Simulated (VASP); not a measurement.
# BaReTe3 (Pm-3m) in VASP: further runs, part 2 of 2

VASP 6.6.1.

### 3 Single point, PBEsol

This run uses another cell than the first one, of 30.40 Å³/atom.

Contents of INCAR:

```
PREC = Accurate
ENCUT = 520
EDIFF = 1E-7
ISMEAR = -1
SIGMA = 0.1
LREAL = False
LASPH = True
NELM = 100
ALGO = Normal
ISIF = 2
LWAVE = False
LCHARG = True
GGA = PS
LELF = True
LVHAR = True
NBANDS = 26
```

Contents of KPOINTS:

```
Automatic mesh
0
Gamma
  5 5 5
```

Contents of POSCAR:

```
BaReTe3
1.0
    5.3367644259      0.0000000000      0.0000000000
    0.0000000000      5.3367644259      0.0000000000
    0.0000000000      0.0000000000      5.3367644259
Ba Re Te
1 1 3
Direct
    0.0000000000      0.0000000000      0.0000000000
    0.5000000000      0.5000000000      0.5000000000
    0.5000000000      0.5000000000      0.0000000000
    0.0000000000      0.5000000000      0.5000000000
    0.5000000000      0.0000000000      0.5000000000
```

Potentials or basis: VASP PAW PBE potentials, release 64 (Ba_sv, Re, Te).

Launch:

```console
$ cat potpaw_PBE.64/Ba_sv/POTCAR potpaw_PBE.64/Re/POTCAR potpaw_PBE.64/Te/POTCAR > POTCAR
$ mpirun -np 1 vasp_std > vasp.out
```

OUTCAR:

```text
PREC = Accurate
   ENCUT = 520
   EDIFF = 1E-7
   ISMEAR = -1
   LREAL = False
   LASPH = True
   NELM = 100
   ISIF = 2
   GGA = PS

 ion  position               nearest neighbor table
   1  0.000  0.000  0.000-   3 3.77   4 3.77   5 3.77   4 3.77   5 3.77   3 3.77   4 3.77   4 3.77
                             3 3.77   5 3.77   5 3.77   3 3.77
   2  0.500  0.500  0.500-   3 2.67   4 2.67   5 2.67   3 2.67   5 2.67   4 2.67
   3  0.500  0.500  0.000-   2 2.67   2 2.67   1 3.77   1 3.77   1 3.77   1 3.77
   4  0.000  0.500  0.500-   2 2.67   2 2.67   1 3.77   1 3.77   1 3.77   1 3.77
   5  0.500  0.000  0.500-   2 2.67   2 2.67   1 3.77   1 3.77   1 3.77   1 3.77

  LATTYP: Found a simple cubic cell.
 ALAT       =     5.3367644259

  Lattice vectors:

 A1 = (   5.3367644259,   0.0000000000,   0.0000000000)
 A2 = (   0.0000000000,   5.3367644259,   0.0000000000)
 A3 = (   0.0000000000,   0.0000000000,   5.3367644259)

Analysis of symmetry for initial positions (statically):
=====================================================================
 Subroutine PRICEL returns:
 Original cell was already a primitive cell.

[... 161 lines left out ...]

 val. band max:        5.6235471711   @ k =   0.2000   0.2000   0.0000
 cond. band min:       5.6450737688   @ k =   0.2000   0.0000   0.0000
 fundamental gap:      0.0215265977
 Fermi energy:         5.6412367752

 k-point     1 :       0.0000    0.0000    0.0000
  band No.  band energies     occupation
      1     -22.5781      2.00000
      2      -7.7558      2.00000
      3      -7.7558      2.00000
      4      -7.7558      2.00000
      5      -7.0681      2.00000
      6      -5.2434      2.00000
[... 279 lines left out ...]
     25       9.5485      0.00000
     26      10.0312      0.00000

------------------------ aborting loop because EDIFF is reached ----------------------------------------

  FORCE on cell =-STRESS in cart. coord.  units (eV):
  Direction    XX          YY          ZZ          XY          YZ          ZX
  --------------------------------------------------------------------------------------
  -------------------------------------------------------------------------------------
  Total        0.3311974      0.3311974      0.3311974      0.0000000      0.0000000     -0.0000000
  in kB        3.4911094      3.4911094      3.4911094      0.0000000      0.0000000     -0.0000000
  external PRESSURE =       3.4911094 kB  Pullay stress =       0.0000000 kB

 VOLUME and BASIS-vectors are now :
 -----------------------------------------------------------------------------
  energy-cutoff  :      520.00
  volume of cell :      152.00
      direct lattice vectors                 reciprocal lattice vectors
     5.336764426  0.000000000  0.000000000     0.187379453  0.000000000  0.000000000
     0.000000000  5.336764426  0.000000000     0.000000000  0.187379453  0.000000000
     0.000000000  0.000000000  5.336764426     0.000000000  0.000000000  0.187379453

 POSITION                                       TOTAL-FORCE (eV/Angst)
 -----------------------------------------------------------------------------------
      0.00000      0.00000      0.00000         0.000000      0.000000      0.000000
      2.66838      2.66838      2.66838         0.000000      0.000000      0.000000
      2.66838      2.66838      0.00000         0.000000      0.000000      0.000000
      0.00000      2.66838      2.66838         0.000000      0.000000      0.000000
      2.66838      0.00000      2.66838         0.000000      0.000000      0.000000
 -----------------------------------------------------------------------------------
    total drift:                                0.000000     -0.000000     -0.000000

  FREE ENERGIE OF THE ION-ELECTRON SYSTEM (eV)
  ---------------------------------------------------
  free  energy   TOTEN  =       -26.6889024809 eV

  energy  without entropy=      -26.3991078279  energy(sigma->0) =      -26.54400515
```

OSZICAR:

```text
N       E                     dE             d eps       ncg     rms          rms(c)
DAV:   1     0.165942850700E+03    0.16594E+03   -0.14000E+04   786   0.119E+03
DAV:   2    -0.136170244652E+02   -0.17956E+03   -0.17220E+03   878   0.259E+02
DAV:   3    -0.272802606972E+02   -0.13663E+02   -0.13270E+02   880   0.715E+01
DAV:   4    -0.276912179647E+02   -0.41096E+00   -0.40591E+00   808   0.985E+00
DAV:   5    -0.277194289945E+02   -0.28211E-01   -0.28165E-01   872   0.242E+00    0.241E+01
DAV:   6    -0.281167880690E+02   -0.39736E+00   -0.92681E+00   872   0.452E+01    0.117E+01
DAV:   7    -0.271004738152E+02    0.10163E+01   -0.10014E+01   848   0.507E+01    0.113E+01
DAV:   8    -0.266890195160E+02    0.41145E+00   -0.73607E-01   880   0.138E+01    0.919E-01
DAV:   9    -0.266891494284E+02   -0.12991E-03   -0.80991E-02   928   0.247E+00    0.380E-01
DAV:  10    -0.266888192078E+02    0.33022E-03   -0.21680E-03   840   0.678E-01    0.199E-01
DAV:  11    -0.266889386915E+02   -0.11948E-03   -0.42402E-04   872   0.425E-01    0.837E-02
DAV:  12    -0.266889095254E+02    0.29166E-04   -0.11159E-04   840   0.182E-01    0.263E-02
DAV:  13    -0.266889056475E+02    0.38779E-05   -0.10665E-05   904   0.370E-02    0.153E-02
DAV:  14    -0.266889027409E+02    0.29065E-05   -0.41946E-06   880   0.340E-02    0.585E-03
DAV:  15    -0.266889024627E+02    0.27821E-06   -0.26245E-07   552   0.855E-03    0.344E-03
DAV:  16    -0.266889024809E+02   -0.18121E-07   -0.10527E-07   472   0.478E-03
   1 F= -.26688902E+02 E0= -.26544005E+02  d E =-.289795E+00
```

Run time: 50 s. Hardware: 1 thread of Intel Xeon 8481C, shared host; peak memory 0.26 GiB.

Results:

| Property | Result |
| --- | --- |
| Free energy | -26.6889 eV |
| Pressure | 0.3 GPa |
| Band gap on the k mesh | zero (an odd number of electrons rules out a gap without spin polarisation) |

Caveat: the PAW data sets were made with another functional, which shifts forces and pressure a little; spin-orbit coupling is left out, which moves the levels of the heavy elements; an odd number of electrons without spin polarisation forces a metal; a magnetic or distorted state may lie lower.

### 4 Single point, PBEsol

This run uses another cell than the first one, of 30.40 Å³/atom.

Contents of INCAR:

```
PREC     = Accurate       # precision mode
ENCUT    = 520            # plane-wave cutoff, eV
EDIFF    = 1E-7           # SCF threshold, eV
ISMEAR   = -1             # smearing method
SIGMA    = 0.1            # smearing width, eV
LREAL    = False          # projectors in reciprocal space
LASPH    = True           # aspherical terms in the spheres
NELM     = 80             # most SCF steps
ALGO     = Normal         # electronic algorithm
ISIF     = 2              # what is computed and relaxed
LWAVE    = False          # write WAVECAR
LCHARG   = False          # write CHGCAR
GGA      = PS             # functional
NBANDS   = 26             # bands
```

Contents of KPOINTS:

```
regular mesh
0
Gamma
  4 4 4
```

POSCAR is that of step 3.

Potentials or basis: VASP PAW PBE potentials, release 64 (Ba_sv, Re, Te).

Launch:

```console
$ cat potpaw_PBE.64/Ba_sv/POTCAR potpaw_PBE.64/Re/POTCAR potpaw_PBE.64/Te/POTCAR > POTCAR
$ mpirun -np 1 vasp_std > vasp.out
```

OUTCAR:

```text
PREC = Accurate
   ENCUT = 520
   EDIFF = 1E-7
   ISMEAR = -1
   LREAL = False
   LASPH = True
   NELM = 80
   ISIF = 2
   GGA = PS

 ion  position               nearest neighbor table
   1  0.000  0.000  0.000-   3 3.77   4 3.77   5 3.77   4 3.77   5 3.77   3 3.77   4 3.77   4 3.77
                             3 3.77   5 3.77   5 3.77   3 3.77
   2  0.500  0.500  0.500-   3 2.67   4 2.67   5 2.67   3 2.67   5 2.67   4 2.67
   3  0.500  0.500  0.000-   2 2.67   2 2.67   1 3.77   1 3.77   1 3.77   1 3.77
   4  0.000  0.500  0.500-   2 2.67   2 2.67   1 3.77   1 3.77   1 3.77   1 3.77
   5  0.500  0.000  0.500-   2 2.67   2 2.67   1 3.77   1 3.77   1 3.77   1 3.77

  LATTYP: Found a simple cubic cell.
 ALAT       =     5.3367644259

  Lattice vectors:

 A1 = (   5.3367644259,   0.0000000000,   0.0000000000)
 A2 = (   0.0000000000,   5.3367644259,   0.0000000000)
 A3 = (   0.0000000000,   0.0000000000,   5.3367644259)

Analysis of symmetry for initial positions (statically):
=====================================================================
 Subroutine PRICEL returns:
 Original cell was already a primitive cell.

[... 161 lines left out ...]

 val. band max:        5.5836966460   @ k =   0.5000   0.5000   0.0000
 cond. band min:       5.7108210063   @ k =   0.2500   0.2500   0.0000
 fundamental gap:      0.1271243603
 Fermi energy:         5.6515791097

 k-point     1 :       0.0000    0.0000    0.0000
  band No.  band energies     occupation
      1     -22.5963      2.00000
      2      -7.7731      2.00000
      3      -7.7731      2.00000
      4      -7.7731      2.00000
      5      -7.0736      2.00000
      6      -5.2520      2.00000
[... 279 lines left out ...]
     25       9.2867      0.00000
     26      11.3086      0.00000

------------------------ aborting loop because EDIFF is reached ----------------------------------------

  FORCE on cell =-STRESS in cart. coord.  units (eV):
  Direction    XX          YY          ZZ          XY          YZ          ZX
  --------------------------------------------------------------------------------------
  -------------------------------------------------------------------------------------
  Total        0.0357928      0.0357928      0.0357928     -0.0000000      0.0000000     -0.0000000
  in kB        0.3772870      0.3772870      0.3772870     -0.0000000      0.0000000     -0.0000000
  external PRESSURE =       0.3772870 kB  Pullay stress =       0.0000000 kB

 VOLUME and BASIS-vectors are now :
 -----------------------------------------------------------------------------
  energy-cutoff  :      520.00
  volume of cell :      152.00
      direct lattice vectors                 reciprocal lattice vectors
     5.336764426  0.000000000  0.000000000     0.187379453  0.000000000  0.000000000
     0.000000000  5.336764426  0.000000000     0.000000000  0.187379453  0.000000000
     0.000000000  0.000000000  5.336764426     0.000000000  0.000000000  0.187379453

 POSITION                                       TOTAL-FORCE (eV/Angst)
 -----------------------------------------------------------------------------------
      0.00000      0.00000      0.00000         0.000000      0.000000      0.000000
      2.66838      2.66838      2.66838         0.000000      0.000000      0.000000
      2.66838      2.66838      0.00000         0.000000      0.000000      0.000000
      0.00000      2.66838      2.66838         0.000000      0.000000      0.000000
      2.66838      0.00000      2.66838         0.000000      0.000000      0.000000
 -----------------------------------------------------------------------------------
    total drift:                                0.000000     -0.000000     -0.000000

  FREE ENERGIE OF THE ION-ELECTRON SYSTEM (eV)
  ---------------------------------------------------
  free  energy   TOTEN  =       -26.7212427821 eV

  energy  without entropy=      -26.4767714207  energy(sigma->0) =      -26.59900710
```

stdout:

```text
POSCAR found type information on POSCAR BaReTe
 POSCAR found :  3 types and       5 ions
 scaLAPACK will be used
 -----------------------------------------------------------------------------
|                                                                             |
|                                                                             |
|     You enforced a specific xc type in the INCAR file but a different       |
|     I HOPE YOU KNOW WHAT YOU ARE DOING!                                     |
|                                                                             |
 -----------------------------------------------------------------------------

 LDA part: xc-table for (Slater+PW92), standard interpolation
 POSCAR, INCAR and KPOINTS ok, starting setup
 FFT: planning ... GRIDC
 FFT: planning ... GRID_SOFT
 FFT: planning ... GRID
 WAVECAR not read
 entering main loop
```

Wall time 44 s (1 thread of Intel Xeon 8481C, shared host); peak memory 0.26 GiB.

What came out:

```yaml
Free_energy: -26.7212 eV
Pressure: 0.0 GPa
Band_gap_on_the_k_mesh: zero (an odd number of electrons rules out a gap without spin polarisation)
```

Caveat: the PAW data sets were made with another functional, which shifts forces and pressure a little; spin-orbit coupling is left out, which moves the levels of the heavy elements; an odd number of electrons without spin polarisation forces a metal; a magnetic or distorted state may lie lower.

### 5 Single point, PBEsol

This run uses another cell than the first one, of 31.01 Å³/atom.

Contents of INCAR:

```
ALGO = Normal
EDIFF = 1E-6
ENCUT = 520
GGA = PS
ISIF = 2
ISMEAR = -1
LASPH = True
LCHARG = False
LREAL = False
LWAVE = False
NBANDS = 26
NELM = 60
PREC = Accurate
SIGMA = 0.1
```

Contents of KPOINTS:

```
k-points
0
Gamma
  4 4 4
```

POSCAR: that of step 4 with these lines changed.

```diff
@@ -2,5 +2,5 @@
 1.0
-    5.3367644259      0.0000000000      0.0000000000
-    0.0000000000      5.3367644259      0.0000000000
-    0.0000000000      0.0000000000      5.3367644259
+    5.3721082666      0.0000000000      0.0000000000
+    0.0000000000      5.3721082666      0.0000000000
+    0.0000000000      0.0000000000      5.3721082666
 Ba Re Te
```

Launch:

```console
$ cat potpaw_PBE.64/Ba_sv/POTCAR potpaw_PBE.64/Re/POTCAR potpaw_PBE.64/Te/POTCAR > POTCAR
$ mpirun -np 1 vasp_std > vasp.out
```

Run time: 44 s. Hardware: 1 thread of Intel Xeon 8481C, shared host; peak memory 0.26 GiB.

It converged, with:

```
Free energy            : -26.7108 eV
Pressure               : -1.1 GPa
Band gap on the k mesh : zero (an odd number of electrons rules out a gap without spin polarisation)
```

Levels at points of the mesh, in eV from the Fermi level:
| k point | band 13 | band 14 | band 15 | band 16 | band 17 | band 18 | band 19 | band 20 | band 21 | band 22 |
| --- | --- | --- | --- | --- | --- | --- | --- | --- | --- | --- |
| (0.00, 0.00, 0.00) | -1.78 | -1.38 | -1.38 | -1.38 | -0.26 | -0.26 | -0.21 | -0.21 | -0.21 | 0.46 |
| (0.50, 0.00, 0.00) | -2.79 | -2.41 | -1.72 | -0.86 | -0.86 | -0.10 | 0.52 | 0.59 | 0.59 | 2.46 |
| (0.50, 0.50, 0.00) | -3.00 | -2.09 | -2.09 | -0.05 | 0.08 | 0.12 | 0.31 | 0.31 | 2.96 | 3.32 |
| (0.50, 0.50, 0.50) | -4.47 | 0.32 | 0.32 | 0.32 | 0.32 | 0.32 | 0.32 | 1.88 | 2.86 | 2.86 |

Caveat: the PAW data sets were made with another functional, which shifts forces and pressure a little; spin-orbit coupling is left out, which moves the levels of the heavy elements; an odd number of electrons without spin polarisation forces a metal; a magnetic or distorted state may lie lower.

### 6 Relaxation of cell and atoms, PBEsol

This run uses another cell than the first one, of 20.63 Å³/atom.

Contents of INCAR:

```
SYSTEM = BaReTe3
ALGO     = Normal         ! electronic algorithm
EDIFF    = 1E-6           ! SCF threshold, eV
EDIFFG   = -0.01          ! ionic threshold
ENCUT    = 600            ! plane-wave cutoff, eV
GGA      = PS             ! functional
IBRION   = 2              ! ionic algorithm
ISIF     = 3              ! what is computed and relaxed
ISMEAR   = -1             ! smearing method
LASPH    = .True.         ! aspherical terms in the spheres
LCHARG   = .False.        ! write CHGCAR
LREAL    = .False.        ! projectors in reciprocal space
LWAVE    = .False.        ! write WAVECAR
NELM     = 80             ! most SCF steps
NSW      = 80             ! ionic steps
PREC     = Accurate       ! precision mode
SIGMA    = 0.1            ! smearing width, eV
```

Contents of KPOINTS:

```
k-points
0
Gamma
  5 5 5
  0 0 0
```

POSCAR: that of step 5 with these lines changed.

```diff
@@ -2,5 +2,5 @@
 1.0
-    5.3721082666      0.0000000000      0.0000000000
-    0.0000000000      5.3721082666      0.0000000000
-    0.0000000000      0.0000000000      5.3721082666
+    4.6900000000      0.0000000000      0.0000000000
+    0.0000000000      4.6900000000      0.0000000000
+    0.0000000000      0.0000000000      4.6900000000
 Ba Re Te
```

Potentials or basis: VASP PAW PBE potentials, release 64 (Ba_sv, Re, Te).

Launch:

```console
$ cat potpaw_PBE.64/Ba_sv/POTCAR potpaw_PBE.64/Re/POTCAR potpaw_PBE.64/Te/POTCAR > POTCAR
$ mpirun -np 1 vasp_std > vasp.out
```

Run time: 2.5 min. Hardware: 1 thread of Intel Xeon 8481C, shared host; peak memory 0.27 GiB.

It converged, with:

```yaml
Free_energy: -26.6858 eV
Relaxed_volume: 30.55 Å³/atom
Relaxed_cell: a = 5.345 Å, b = 5.345 Å, c = 5.345 Å, α = 90.00°, β = 90.00°, γ = 90.00°
Space_group_after_relaxing_to_0.1_Å: Pm-3m (No. 221)
Energy_gained_by_relaxing: 1301.4 meV/atom
Ionic_steps: 5
Pressure_after_relaxing: 0.1 GPa
```

Step by step:
| step | energy change (eV) | largest force (eV/Å) | pressure (GPa) | volume (Å³) |
| --- | --- | --- | --- | --- |
| 1 | 0.0000 | 0.0000 | 60.71 | 103.16 |
| 2 | -0.6086 | 0.0000 | -9.49 | 269.47 |
| 3 | -6.4479 | 0.0000 | -2.54 | 160.01 |
| 4 | -6.4946 | 0.0000 | -1.22 | 156.06 |
| 5 | -6.5070 | 0.0000 | 0.05 | 152.73 |

Final structure:
```xyz
5
Lattice="5.3453 0.0000 0.0000 0.0000 5.3453 0.0000 0.0000 0.0000 5.3453" Properties=species:S:1:pos:R:3 pbc="T T T"
Ba    0.0000    0.0000    0.0000
Re    2.6726    2.6726    2.6726
Te    2.6726    2.6726    0.0000
Te    0.0000    2.6726    2.6726
Te    2.6726    0.0000    2.6726
```

Levels at points of the mesh, in eV from the Fermi level:
```csv
k point,band 13,band 14,band 15,band 16,band 17,band 18,band 19,band 20,band 21
"(0.00, 0.00, 0.00)",-1.87,-1.38,-1.38,-1.38,-0.30,-0.30,-0.18,-0.18,-0.18
```

Caveat: the volume moved by over 15 % at a fixed basis, so the end points are rough; the highest band is partly filled, so the run has too few bands; the PAW data sets were made with another functional, which shifts forces and pressure a little; spin-orbit coupling is left out, which moves the levels of the heavy elements.

### 7 Summary

| task | cell | k mesh | cutoff (eV) | gap on the mesh (eV) | pressure (GPa) |
| --- | --- | --- | --- | --- | --- |
| single point | a = 5.301 Å, 5 atoms | 4 × 4 × 4 | 520 | none | 1.4 |
| single point | a = 5.337 Å, 5 atoms | 5 × 5 × 5 | 520 | none | 0.3 |
| single point | a = 5.337 Å, 5 atoms | 4 × 4 × 4 | 520 | none | 0.0 |
| single point | a = 5.372 Å, 5 atoms | 4 × 4 × 4 | 520 | none | -1.1 |
| relaxation of cell and atoms | relaxed from a = 4.690 Å, 5 atoms | 5 × 5 × 5 | 600 | - | 0.1 |

Alike in all rows: level PBEsol; potentials or basis VASP PAW PBE potentials, release 64 (Ba_sv, Re, Te); no spin polarisation; smearing fermi-dirac 0.1 eV.

Caveats: the PAW data sets were made with another functional, which shifts forces and pressure a little; spin-orbit coupling is left out, which moves the levels of the heavy elements; an odd number of electrons without spin polarisation forces a metal (at least some runs); a magnetic or distorted state may lie lower (at least some runs); the volume moved by over 15 % at a fixed basis, so the end points are rough (at least some runs); the highest band is partly filled, so the run has too few bands (at least some runs).

Total energies depend on the potentials used, so only differences within one code and one set of settings carry meaning.

The gap in the log of VASP goes by the Fermi energy; the results here count the filled bands.